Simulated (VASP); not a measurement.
VASP runs on PdI₂ (space group Fm-3m) share one base input (PBE GGA, plane waves, VASP's PBE PAW potentials (set 64)) and change the settings named in each case.

File POSCAR:
```
PdI2
1
    0.0000000000     3.3297530000     3.3297530000
    3.3297530000     0.0000000000     3.3297530000
    3.3297530000     3.3297530000     0.0000000000
Pd I
1 2
Direct
  0.0000000000   0.0000000000   0.0000000000
  0.2500000000   0.2500000000   0.2500000000
  0.7500000000   0.7500000000   0.7500000000
```

### INCAR
```
SYSTEM = PdI2
PREC = Accurate
ENCUT = 300
EDIFF = 1E-6
NELM = 100
ALGO = Normal
LREAL = .FALSE.
LASPH = .TRUE.
ISMEAR = 0
SIGMA = 0.05
GGA = PE
LMAXMIX = 4
LWAVE = .FALSE.
LCHARG = .FALSE.
ISIF = 2
```

File KPOINTS:
```
Automatic mesh
0
Gamma
5 5 5
0 0 0
```

POTCAR, in this order: Pd I (PBE.64 set). Program: vasp_std.

```json
[
 {"change": "base run", "E(σ→0) (eV/atom)": "-2.2558", "pressure (GPa)": "13.82", "−TS (eV)": "-0.0018"},
 {"change": "GGA removed, POTCAR Pd I (LDA.64 set)", "E(σ→0) (eV/atom)": "-3.1651", "pressure (GPa)": "7.43", "−TS (eV)": "-0.0019"},
 {"change": "GGA_COMPAT = .FALSE., LNONCOLLINEAR = .TRUE., LSORBIT = .TRUE., MAGMOM = 0.0 0.0 0.0 0.0 0.0 0.0 0.0 0.0 0.0, program vasp_ncl", "E(σ→0) (eV/atom)": "-2.3753", "pressure (GPa)": "___", "−TS (eV)": "___"},
 {"change": "KPOINTS 3×3×3 Γ-centred mesh", "E(σ→0) (eV/atom)": "-2.2802", "pressure (GPa)": "13.14", "−TS (eV)": "-0.0100"}
]
```

Q: Some entries are withheld; supply them.

A: 
- GGA_COMPAT = .FALSE., LNONCOLLINEAR = .TRUE., LSORBIT = .TRUE., MAGMOM = 0.0 0.0 0.0 0.0 0.0 0.0 0.0 0.0 0.0, program vasp_ncl, pressure (GPa): 14.13
- GGA_COMPAT = .FALSE., LNONCOLLINEAR = .TRUE., LSORBIT = .TRUE., MAGMOM = 0.0 0.0 0.0 0.0 0.0 0.0 0.0 0.0 0.0, program vasp_ncl, −TS (eV): -0.0062

Energies of different potentials or functionals have different zeros.  Unless said otherwise, spin-orbit coupling is left out, though it shifts the bands of the heavy elements here. At 300 eV the pressure can carry a Pulay error. The cell is a metal here, and going from the 3×3×3 to the 5×5×5 mesh moves the pressure and −TS by more than spin-orbit coupling does, so the spin-orbit shifts on this one mesh may not be converged. No magnetic state was tried.

Left out are runs that ran out of time, are held back, or changed the cell or the kind of run, fixed moments of cells without a moment, rows past the twelfth, gaps on odd meshes, pressures of charged cells and columns that move by less than the noise.

The structure was generated: PdI2 was put into an ordered model structure, which need not be its known phase. The cell was not relaxed at this level, its lattice was scaled by up to 2.5 %.
